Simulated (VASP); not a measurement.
VASP runs on GdN (space group Fm-3m) share one base input (PBE GGA, plane waves, VASP's PBE PAW potentials (set 64)) and change the settings named in each case.

**INCAR**
```
ALGO  =  Normal
EDIFF  =  1E-6
ENCUT  =  400
GGA  =  PE
ISIF  =  2
ISMEAR  =  -1
ISPIN  =  2
LASPH  =  .TRUE.
LCHARG  =  .FALSE.
LMAXMIX  =  6
LORBIT  =  11
LREAL  =  .FALSE.
LWAVE  =  .FALSE.
MAGMOM  =  7.0 0.0
NELM  =  100
PREC  =  Accurate
SIGMA  =  0.01
SYSTEM  =  GdN
```

POSCAR:
```
GdN
1
    0.0000000000     2.4339750000     2.4339750000
    2.4339750000     0.0000000000     2.4339750000
    2.4339750000     2.4339750000     0.0000000000
Gd N
1 1
Direct
  0.0000000000   0.0000000000   0.0000000000
  0.5000000000   0.5000000000   0.5000000000
```

File KPOINTS:
```
K-points
0
gamma
  6 6 6
0 0 0
```

POTCAR, in this order: Gd N (PBE.64 set). Program: vasp_std.

| change | E(σ→0) (eV/atom) | pressure (GPa) | −TS (eV) |
|---|---|---|---|
| base run | -11.5599 | 6.60 | -0.0004 |
| GGA_COMPAT = .FALSE., ISPIN removed, ISYM = 0, LNONCOLLINEAR = .TRUE., LSORBIT = .TRUE., MAGMOM = 0.0 0.0 7.0 0.0 0.0 0.0, program vasp_ncl | -11.8667 | 8.69 | -0.0002 |
| KPOINTS 5×5×5 Γ-centred mesh | -11.5562 | 8.64 | -0.0005 |
| LDAU = .TRUE., LDAUJ = 0 0, LDAUL = 3 -1, LDAUTYPE = 2, LDAUU = 3.0 0 | -11.4353 | 10.66 | 0.0000 |
 Energies of different potentials or functionals have different zeros.  At 400 eV the pressure can carry a Pulay error. It is also not converged with the k-mesh (6.60 GPa at 6×6×6, 8.64 GPa at 5×5×5), so the similar shift in the spin–orbit row can't be put down to spin–orbit coupling, and the size of the shift with U is uncertain too.

Left out are runs that ran out of time, are held back, or changed the cell or the kind of run, fixed moments of cells without a moment, rows past the twelfth, gaps on odd meshes, pressures of charged cells and columns that move by less than the noise.

The structure is a typed GdN crystal (Fm-3m). The cell was not relaxed at this level, its lattice was scaled by up to 2.5 %.
